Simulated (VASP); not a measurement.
OSZICAR of a VASP run on Mg₂₆S₂₈:

OSZICAR:
```
...
RMM:   3    -0.225815367182E+03   -0.26121E-02   -0.37903E-02   563   0.458E-01    0.321E-01
RMM:   4    -0.225815593371E+03   -0.22619E-03   -0.71641E-03   587   0.191E-01    0.285E-01
RMM:   5    -0.225815323364E+03    0.27001E-03   -0.18496E-03   554   0.932E-02    0.123E-01
RMM:   6    -0.225815401377E+03   -0.78013E-04   -0.75369E-04   552   0.554E-02    0.479E-02
RMM:   7    -0.225815370158E+03    0.31219E-04   -0.14435E-04   523   0.267E-02    0.309E-02
RMM:   8    -0.225815378459E+03   -0.83008E-05   -0.10596E-04   481   0.173E-02    0.148E-02
RMM:   9    -0.225815374072E+03    0.43866E-05   -0.23097E-05   365   0.984E-03
  32 F= -.22581537E+03 E0= -.22581537E+03  d E =-.139672E-01  mag=     1.0000
       N       E                     dE             d eps       ncg     rms          rms(c)
DAV:   1    -0.225695605083E+03    0.11977E+00   -0.15448E+01   552   0.720E+00    0.452E+00
RMM:   2    -0.225774941895E+03   -0.79337E-01   -0.96646E-01   552   0.220E+00    0.930E-01
RMM:   3    -0.225784933602E+03   -0.99917E-02   -0.14412E-01   563   0.901E-01    0.757E-01
RMM:   4    -0.225785603350E+03   -0.66975E-03   -0.27417E-02   587   0.375E-01    0.687E-01
RMM:   5    -0.225784451130E+03    0.11522E-02   -0.84369E-03   552   0.192E-01    0.211E-01
RMM:   6    -0.225784763924E+03   -0.31279E-03   -0.25705E-03   554   0.109E-01    0.929E-02
RMM:   7    -0.225784665265E+03    0.98659E-04   -0.44294E-04   553   0.481E-02    0.564E-02
RMM:   8    -0.225784680486E+03   -0.15221E-04   -0.43170E-04   557   0.342E-02    0.236E-02
RMM:   9    -0.225784670977E+03    0.95085E-05   -0.10682E-04   489   0.198E-02    0.154E-02
RMM:  10    -0.225784674143E+03   -0.31651E-05   -0.26047E-05   366   0.941E-03
  33 F= -.22578467E+03 E0= -.22578467E+03  d E =0.167327E-01  mag=     1.0000
       N       E                     dE             d eps       ncg     rms          rms(c)
DAV:   1    -0.225742515918E+03    0.42155E-01   -0.12638E+01   568   0.650E+00    0.310E+00
RMM:   2    -0.225807398202E+03   -0.64882E-01   -0.79553E-01   552   0.197E+00    0.836E-01
RMM:   3    -0.225816482642E+03   -0.90844E-02   -0.12474E-01   565   0.818E-01    0.926E-01
RMM:   4    -0.225818084611E+03   -0.16020E-02   -0.25416E-02   605   0.338E-01    0.846E-01
RMM:   5    -0.225816443343E+03    0.16413E-02   -0.17685E-02   567   0.218E-01    0.244E-01
RMM:   6    -0.225817010584E+03   -0.56724E-03   -0.38716E-03   553   0.125E-01    0.247E-01
RMM:   7    -0.225816177531E+03    0.83305E-03   -0.92781E-04   552   0.610E-02    0.123E-01
RMM:   8    -0.225816012472E+03    0.16506E-03   -0.21670E-03   584   0.639E-02    0.383E-02
RMM:   9    -0.225816026808E+03   -0.14336E-04   -0.32164E-04   534   0.335E-02    0.539E-02
RMM:  10    -0.225816015561E+03    0.11247E-04   -0.40100E-05   395   0.141E-02    0.272E-02
RMM:  11    -0.225816005261E+03    0.10300E-04   -0.36144E-05   413   0.106E-02    0.840E-03
RMM:  12    -0.225816005390E+03   -0.12886E-06   -0.76477E-06   327   0.620E-03
  34 F= -.22581601E+03 E0= -.22581601E+03  d E =-.145985E-01  mag=     1.0000
       N       E                     dE             d eps       ncg     rms          rms(c)
DAV:   1    -0.225822360888E+03   -0.63556E-02   -0.21664E-01   568   0.875E-01    0.350E-01
RMM:   2    -0.225823295814E+03   -0.93493E-03   -0.12056E-02   552   0.256E-01    0.790E-02
RMM:   3    -0.225823401197E+03   -0.10538E-03   -0.17509E-03   555   0.104E-01    0.776E-02
RMM:   4    -0.225823401427E+03   -0.22945E-06   -0.33686E-04   570   0.436E-02    0.658E-02
RMM:   5    -0.225823391331E+03    0.10095E-04   -0.10304E-04   504   0.219E-02    0.211E-02
RMM:   6    -0.225823394792E+03   -0.34607E-05   -0.33610E-05   399   0.122E-02
  35 F= -.22582339E+03 E0= -.22582339E+03  d E =-.738940E-02  mag=     1.0000
       N       E                     dE             d eps       ncg     rms          rms(c)
DAV:   1    -0.225826584998E+03   -0.31937E-02   -0.19562E+00   560   0.263E+00    0.110E+00
RMM:   2    -0.225835140141E+03   -0.85551E-02   -0.10948E-01   552   0.772E-01    0.234E-01
RMM:   3    -0.225836109620E+03   -0.96948E-03   -0.15894E-02   555   0.315E-01    0.241E-01
RMM:   4    -0.225836112316E+03   -0.26956E-05   -0.30743E-03   580   0.132E-01    0.204E-01
RMM:   5    -0.225836016932E+03    0.95384E-04   -0.93391E-04   553   0.664E-02    0.648E-02
RMM:   6    -0.225836049327E+03   -0.32395E-04   -0.31905E-04   547   0.374E-02    0.329E-02
RMM:   7    -0.225836039876E+03    0.94509E-05   -0.57816E-05   458   0.176E-02
  36 F= -.22583604E+03 E0= -.22583604E+03  d E =-.200345E-01  mag=     1.0000
       N       E                     dE             d eps       ncg     rms          rms(c)
DAV:   1    -0.225835775875E+03    0.27345E-03   -0.25733E-01   596   0.954E-01    0.378E-01
RMM:   2    -0.225836926537E+03   -0.11507E-02   -0.14373E-02   552   0.282E-01    0.841E-02
RMM:   3    -0.225837039722E+03   -0.11318E-03   -0.20326E-03   554   0.114E-01    0.881E-02
RMM:   4    -0.225837035186E+03    0.45360E-05   -0.40049E-04   575   0.480E-02    0.714E-02
RMM:   5    -0.225837025980E+03    0.92053E-05   -0.11768E-04   507   0.240E-02    0.243E-02
RMM:   6    -0.225837030556E+03   -0.45758E-05   -0.42987E-05   424   0.137E-02
  37 F= -.22583703E+03 E0= -.22583703E+03  d E =-.210252E-01  mag=     1.0000
       N       E                     dE             d eps       ncg     rms          rms(c)
DAV:   1    -0.225841604177E+03   -0.45782E-02   -0.46255E-01   552   0.133E+00    0.617E-01
RMM:   2    -0.225843813692E+03   -0.22095E-02   -0.29706E-02   552   0.400E-01    0.130E-01
RMM:   3    -0.225844134299E+03   -0.32061E-03   -0.47246E-03   563   0.168E-01    0.133E-01
RMM:   4    -0.225844143434E+03   -0.91354E-05   -0.83453E-04   582   0.700E-02    0.113E-01
RMM:   5    -0.225844110138E+03    0.33296E-04   -0.39839E-04   554   0.407E-02    0.315E-02
RMM:   6    -0.225844116270E+03   -0.61320E-05   -0.77494E-05   497   0.202E-02
  38 F= -.22584412E+03 E0= -.22584412E+03  d E =-.708571E-02  mag=     1.0000
       N       E                     dE             d eps       ncg     rms          rms(c)
DAV:   1    -0.225841585980E+03    0.25242E-02   -0.10551E+00   552   0.201E+00    0.953E-01
RMM:   2    -0.225846751070E+03   -0.51651E-02   -0.68228E-02   552   0.605E-01    0.201E-01
RMM:   3    -0.225847496106E+03   -0.74504E-03   -0.10819E-02   563   0.254E-01    0.205E-01
RMM:   4    -0.225847516476E+03   -0.20370E-04   -0.19031E-03   580   0.106E-01    0.175E-01
RMM:   5    -0.225847440870E+03    0.75606E-04   -0.94393E-04   554   0.623E-02    0.482E-02
RMM:   6    -0.225847453887E+03   -0.13018E-04   -0.17580E-04   545   0.307E-02    0.377E-02
RMM:   7    -0.225847435027E+03    0.18860E-04   -0.69913E-05   458   0.159E-02    0.185E-02
RMM:   8    -0.225847437788E+03   -0.27603E-05   -0.38023E-05   399   0.110E-02
  39 F= -.22584744E+03 E0= -.22584744E+03  d E =-.104072E-01  mag=     1.0000
       N       E                     dE             d eps       ncg     rms          rms(c)
DAV:   1    -0.225847370491E+03    0.64537E-04   -0.25804E-02   656   0.315E-01    0.146E-01
RMM:   2    -0.225847495247E+03   -0.12476E-03   -0.16953E-03   552   0.952E-02    0.310E-02
RMM:   3    -0.225847512237E+03   -0.16990E-04   -0.26384E-04   558   0.397E-02    0.306E-02
RMM:   4    -0.225847512309E+03   -0.72125E-07   -0.46910E-05   411   0.166E-02
  40 F= -.22584751E+03 E0= -.22584751E+03  d E =-.104818E-01  mag=     1.0000
       N       E                     dE             d eps       ncg     rms          rms(c)
DAV:   1    -0.225849397806E+03   -0.18856E-02   -0.21276E-01   552   0.925E-01    0.375E-01
RMM:   2    -0.225850458125E+03   -0.10603E-02   -0.12525E-02   552   0.270E-01    0.688E-02
RMM:   3    -0.225850599013E+03   -0.14089E-03   -0.18800E-03   562   0.112E-01    0.938E-02
RMM:   4    -0.225850612532E+03   -0.13519E-04   -0.35799E-04   593   0.468E-02    0.916E-02
RMM:   5    -0.225850583022E+03    0.29509E-04   -0.90380E-05   541   0.229E-02    0.383E-02
RMM:   6    -0.225850591129E+03   -0.81063E-05   -0.10859E-04   524   0.189E-02    0.231E-02
RMM:   7    -0.225850585223E+03    0.59059E-05   -0.13219E-05   336   0.924E-03
  41 F= -.22585059E+03 E0= -.22585059E+03  d E =-.307291E-02  mag=     1.0000
       N       E                     dE             d eps       ncg     rms          rms(c)
DAV:   1    -0.225850282997E+03    0.30813E-03   -0.29461E-01   552   0.109E+00    0.440E-01
RMM:   2    -0.225851772718E+03   -0.14897E-02   -0.17441E-02   552   0.318E-01    0.825E-02
RMM:   3    -0.225851962397E+03   -0.18968E-03   -0.25827E-03   561   0.132E-01    0.114E-01
RMM:   4    -0.225851980519E+03   -0.18122E-04   -0.50113E-04   598   0.551E-02    0.111E-01
RMM:   5    -0.225851938408E+03    0.42111E-04   -0.13199E-04   550   0.273E-02    0.444E-02
RMM:   6    -0.225851950573E+03   -0.12164E-04   -0.15117E-04   540   0.224E-02    0.281E-02
RMM:   7    -0.225851942049E+03    0.85233E-05   -0.18612E-05   339   0.110E-02
  42 F= -.22585194E+03 E0= -.22585194E+03  d E =-.442974E-02  mag=     1.0000
       N       E                     dE             d eps       ncg     rms          rms(c)
DAV:   1    -0.225852336298E+03   -0.38573E-03   -0.19210E-01   552   0.869E-01    0.377E-01
RMM:   2    -0.225853307564E+03   -0.97127E-03   -0.12250E-02   552   0.258E-01    0.867E-02
RMM:   3    -0.225853435940E+03   -0.12838E-03   -0.18731E-03   566   0.108E-01    0.104E-01
RMM:   4    -0.225853445440E+03   -0.95006E-05   -0.34036E-04   588   0.444E-02    0.102E-01
RMM:   5    -0.225853424367E+03    0.21073E-04   -0.61825E-05   487   0.199E-02    0.601E-02
RMM:   6    -0.225853426898E+03   -0.25308E-05   -0.13289E-04   525   0.197E-02    0.241E-02
RMM:   7    -0.225853420914E+03    0.59834E-05   -0.16048E-05   346   0.980E-03
  43 F= -.22585342E+03 E0= -.22585342E+03  d E =-.147886E-02  mag=     1.0000
```

Question: Which electronic solver shows in the log?

Answer: Each ionic step shown in full opens with blocked Davidson (DAV) and goes on with RMM-DIIS (RMM). The INCAR had ALGO = Fast.

Question: How was spin treated?

Answer: Collinear spin (ISPIN = 2): the summary line carries one mag value, 1.00 μB in the cell.

Question: Can the final energy be trusted as converged?

Answer: The calculation finished and met its thresholds. It stopped with EDIFF = 1E-5, NELM = 100, NSW = 60 and EDIFFG = -0.03 after 43 ionic steps (PBE GGA, plane waves, VASP's PBE PAW potentials (set 64)). The cell is charged, with a uniform compensating background. The supercell is sampled at Γ alone, which is coarse: total energies, pressure and levels can be off, energies of defects by several tenths of an eV. The run has a spin-polarised start.

The cell is a supercell of rocksalt MgS with a defect: S_Mg (S on a Mg site), charge +1. The total moment is imposed (NUPDOWN), so this need not be the lowest spin state.
